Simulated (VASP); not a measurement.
Level of theory: modified Becke-Johnson potential (mBJ), VASP's LDA PAW potentials (set 64) (plane waves; VASP).

VASP input:

KPOINTS_OPT:
```
k-points along high-symmetry lines
15
Line-mode
Reciprocal
  0.000000   0.000000   0.000000 ! GAMMA
  0.500000   0.500000   0.000000 ! S

  0.000000   0.000000   0.000000 ! GAMMA
  0.000000   0.000000   0.500000 ! Z

  0.000000   0.000000   0.000000 ! GAMMA
  0.500000   0.000000   0.000000 ! X

  0.000000   0.000000   0.000000 ! GAMMA
  0.000000   0.500000   0.000000 ! Y

  0.000000   0.000000   0.000000 ! GAMMA
  0.500000   0.000000   0.500000 ! U

  0.000000   0.000000   0.000000 ! GAMMA
  0.000000   0.500000   0.500000 ! T

  0.500000   0.500000   0.000000 ! S
  0.500000   0.500000   0.500000 ! R

  0.000000   0.000000   0.500000 ! Z
  0.500000   0.500000   0.500000 ! R
```

File POSCAR:
```
Sn
1
    4.5254002812     0.0000000000     0.0000000000
    0.0000000000     4.6177553889     0.0000000000
    0.0000000000     0.0000000000     6.4504822544
Sn
4
Direct
  0.0000000000   0.0000000000   0.9980259809
  0.5000000000   0.0000000000   0.2519740191
  0.5000000000   0.5000000000   0.4980259809
  0.0000000000   0.5000000000   0.7519740191
```

**KPOINTS**
```
K-points
0
G
  5 5 4
0 0 0
```

**INCAR**
```
SYSTEM = Sn
PREC = Accurate
ENCUT = 400
EDIFF = 1E-6
NELM = 200
ALGO = Normal
LREAL = .FALSE.
LASPH = .TRUE.
ISMEAR = 0
SIGMA = 0.05
METAGGA = MBJ
LMIXTAU = .TRUE.
LMAXMIX = 4
LWAVE = .FALSE.
LCHARG = .FALSE.
LORBIT = 11
ISIF = 0
```

POTCAR, in this order: Sn_d (LDA.64 set). Program: vasp_std. Read from the step before: WAVECAR.

What VASP printed:

OUTCAR:
```
 ion  position               nearest neighbor table
   1  0.000  0.000  0.998-   2 2.79   2 2.79   4 2.80   4 2.80
   2  0.500  0.000  0.252-   1 2.79   1 2.79   3 2.80   3 2.80
   3  0.500  0.500  0.498-   4 2.79   4 2.79   2 2.80   2 2.80
   4  0.000  0.500  0.752-   3 2.79   3 2.79   1 2.80   1 2.80
  LATTYP: Found a simple orthorhombic cell.
 ALAT       =     4.5254002812
 B/A-ratio  =     1.0204081632
 C/A-ratio  =     1.4253948499
 Subroutine PRICEL returns following result:
  LATTYP: Found a body centered orthorhombic cell.
 ALAT       =     4.5254002812
 B/A-ratio  =     1.0204081632
 C/A-ratio  =     1.4253948499
 Subroutine GETGRP returns: Found  8 space group operations
The static configuration has the point symmetry C_2v.
 The point group associated with its full space group is D_2h.
The dynamic configuration has the point symmetry C_2v.
 Subroutine INISYM returns: Found  8 space group operations
 Subroutine IBZKPT returns following result:
 Found     27 irreducible k-points:

 Following reciprocal coordinates:
            Coordinates               Weight
  0.000000  0.000000  0.000000      1.000000
...
```

**OSZICAR**
```
       N       E                     dE             d eps       ncg     rms          rms(c)
DAV:   1    -0.316807523546E+03   -0.31681E+03   -0.33463E+00  2409   0.211E+01    0.175E+00
DAV:   2    -0.317033450447E+03   -0.22593E+00   -0.16089E+00  1782   0.760E+00    0.224E+00
DAV:   3    -0.316909743904E+03    0.12371E+00   -0.98834E-02  2708   0.173E+00    0.217E+00
DAV:   4    -0.315953882025E+03    0.95586E+00   -0.86252E-01  2034   0.764E+00    0.578E-01
DAV:   5    -0.315936889743E+03    0.16992E-01   -0.65144E-01  1973   0.642E+00    0.518E-01
DAV:   6    -0.315582253826E+03    0.35464E+00   -0.16043E-01  1795   0.356E+00    0.365E-01
DAV:   7    -0.315611310951E+03   -0.29057E-01   -0.59337E-03  1801   0.662E-01    0.275E-01
DAV:   8    -0.315602816836E+03    0.84941E-02   -0.30228E-04  2928   0.926E-02    0.262E-01
DAV:   9    -0.315614927181E+03   -0.12110E-01   -0.23735E-03  2173   0.535E-01    0.171E-01
DAV:  10    -0.315577620506E+03    0.37307E-01   -0.17420E-03  2268   0.390E-01    0.105E-01
DAV:  11    -0.315585840670E+03   -0.82202E-02   -0.69358E-04  1794   0.126E-01    0.100E-01
DAV:  12    -0.315589274556E+03   -0.34339E-02   -0.88660E-05  1848   0.510E-02    0.947E-02
DAV:  13    -0.315584653301E+03    0.46213E-02   -0.14031E-03  1837   0.353E-01    0.110E-02
DAV:  14    -0.315587236537E+03   -0.25832E-02   -0.25094E-04  2288   0.106E-01    0.229E-02
DAV:  15    -0.315583532713E+03    0.37038E-02   -0.37119E-05  2082   0.618E-02    0.107E-02
DAV:  16    -0.315583463566E+03    0.69147E-04   -0.40628E-05  1860   0.305E-02    0.523E-03
DAV:  17    -0.315585891651E+03   -0.24281E-02   -0.10144E-05  1583   0.173E-02    0.564E-03
DAV:  18    -0.315586420740E+03   -0.52909E-03   -0.25759E-06  1675   0.148E-02    0.300E-03
DAV:  19    -0.315586495169E+03   -0.74430E-04   -0.27492E-07   974   0.600E-03    0.204E-03
DAV:  20    -0.315586420231E+03    0.74938E-04   -0.10194E-07   920   0.349E-03    0.167E-03
DAV:  21    -0.315586732830E+03   -0.31260E-03   -0.89218E-08   912   0.321E-03    0.105E-03
DAV:  22    -0.315586744494E+03   -0.11664E-04   -0.57728E-08   912   0.187E-03    0.456E-04
DAV:  23    -0.315586966864E+03   -0.22237E-03   -0.52570E-08   912   0.240E-03    0.782E-04
DAV:  24    -0.315586803216E+03    0.16365E-03   -0.18588E-08   912   0.843E-04    0.517E-04
DAV:  25    -0.315586671002E+03    0.13221E-03   -0.10325E-08   912   0.991E-04    0.238E-04
DAV:  26    -0.315586543257E+03    0.12775E-03   -0.65836E-09   912   0.106E-03    0.117E-04
DAV:  27    -0.315586569028E+03   -0.25770E-04   -0.18314E-09   912   0.293E-04    0.374E-05
DAV:  28    -0.315586559868E+03    0.91598E-05   -0.35280E-10   912   0.158E-04    0.465E-05
DAV:  29    -0.315586562439E+03   -0.25711E-05   -0.10543E-10   912   0.798E-05    0.387E-05
DAV:  30    -0.315586559290E+03    0.31491E-05   -0.46274E-11   912   0.593E-05    0.424E-05
DAV:  31    -0.315586568494E+03   -0.92045E-05   -0.17426E-10   909   0.170E-04    0.148E-05
DAV:  32    -0.315586562843E+03    0.56517E-05   -0.48645E-11   909   0.572E-05    0.763E-06
DAV:  33    -0.315586564314E+03   -0.14717E-05   -0.27326E-11   909   0.331E-05    0.584E-06
DAV:  34    -0.315586565159E+03   -0.84496E-06   -0.85178E-12   906   0.210E-05
   1 F= -.31558657E+03 E0= -.31558642E+03  d E =-.294599E-03
       N       E                     dE             ncg
       N       E                     dE             ncg
       N       E                     dE             ncg
       N       E                     dE             ncg
       N       E                     dE             ncg
```

### OUTCAR
```
------------------------ aborting loop because EDIFF is reached ----------------------------------------
  volume of cell :      134.80
      direct lattice vectors                 reciprocal lattice vectors
     4.525400281  0.000000000  0.000000000     0.220974928  0.000000000  0.000000000
     0.000000000  4.617755389  0.000000000     0.000000000  0.216555429  0.000000000
     0.000000000  0.000000000  6.450482254     0.000000000  0.000000000  0.155027169
 POSITION                                       TOTAL-FORCE (eV/Angst)
 -----------------------------------------------------------------------------------
      0.00000      0.00000      6.43775         0.000000      0.000000      0.077170
      2.26270      0.00000      1.62535         0.000000      0.000000     -0.077170
      2.26270      2.30888      3.21251         0.000000     -0.000000      0.077170
      0.00000      2.30888      4.85060         0.000000      0.000000     -0.077170
 -----------------------------------------------------------------------------------
    total drift:                               -0.000000      0.000000     -0.000000
  FREE ENERGIE OF THE ION-ELECTRON SYSTEM (eV)
  ---------------------------------------------------
  free  energy   TOTEN  =      -315.5865651594 eV

  energy  without entropy=     -315.5862705605  energy(sigma->0) =     -315.58641786

     CMBJ =    1.0000

     CMBJA=   -0.0120

     CMBJB=    1.0230

     CMBJE=    0.5000

    CMBJ =    1.1984

 total charge

# of ion       s       p       d       tot
------------------------------------------
    1        1.045   1.274   9.963  12.282
    2        1.045   1.274   9.963  12.282
    3        1.045   1.274   9.963  12.282
    4        1.045   1.274   9.963  12.282
--------------------------------------------------
tot          4.179   5.095  39.854  49.127
```
(Selected blocks of OUTCAR.)

**OUTCAR**
```
 val. band max:        5.8857014144   @ k =   0.0000   0.0000   0.0000

 cond. band min:       5.9663136010   @ k =   0.0000   0.0000   0.0000


 Fermi energy:         5.9260079386

 k-point     1 :       0.0000    0.0000    0.0000
  band No.  band energies     occupation
      1     -16.5116      2.00000
      2     -16.4957      2.00000
      3     -16.4641      2.00000
      4     -16.4507      2.00000
      5     -16.4409      2.00000
      6     -16.3623      2.00000
      7     -16.3571      2.00000
      8     -16.3566      2.00000
      9     -16.3487      2.00000
     10     -16.1993      2.00000
     11     -16.1970      2.00000
     12     -16.1406      2.00000
     13     -16.1255      2.00000
     14     -16.0915      2.00000
     15     -16.0776      2.00000
     16     -16.0734      2.00000
     17     -16.0500      2.00000
     18     -16.0431      2.00000
     19     -16.0123      2.00000
     20     -16.0027      2.00000
     21      -4.7536      2.00000
     22      -1.6299      2.00000
     23      -1.5832      2.00000
     24       3.2452      2.00000
     25       3.4508      2.00000
     26       5.7135      2.00000
     27       5.7697      1.99999
     28       5.8857      1.74573
     29       5.9663      0.25428
     30       6.8291      0.00000
     31       7.1121      0.00000
     32       8.0470      0.00000
     33       8.1107      0.00000

 k-point     2 :       0.2000    0.0000    0.0000
  band No.  band energies     occupation
      1     -16.5241      2.00000
      2     -16.4953      2.00000
      3     -16.4614      2.00000
      4     -16.4581      2.00000
      5     -16.4542      2.00000
      6     -16.3496      2.00000
      7     -16.3445      2.00000
      8     -16.3303      2.00000
      9     -16.3021      2.00000
     10     -16.2101      2.00000
     11     -16.1920      2.00000
     12     -16.1814      2.00000
     13     -16.1404      2.00000
     14     -16.1134      2.00000
     15     -16.0984      2.00000
...
```

mBJ is a potential without an energy functional, so only the levels count. Unless said otherwise, spin-orbit coupling is left out, though it shifts the bands of the heavy elements here.

The compound is Sn in the diamond structure, grey tin, stable below 13 °C. This cell is a strained (001) film, periodic and without surfaces, with one in-plane axis held 2 % shorter than the other. The band edges printed above are those of the 5×5×4 mesh alone, and both levels are partly occupied; over the mesh and the high-symmetry lines together the cell comes out metallic, with no gap.
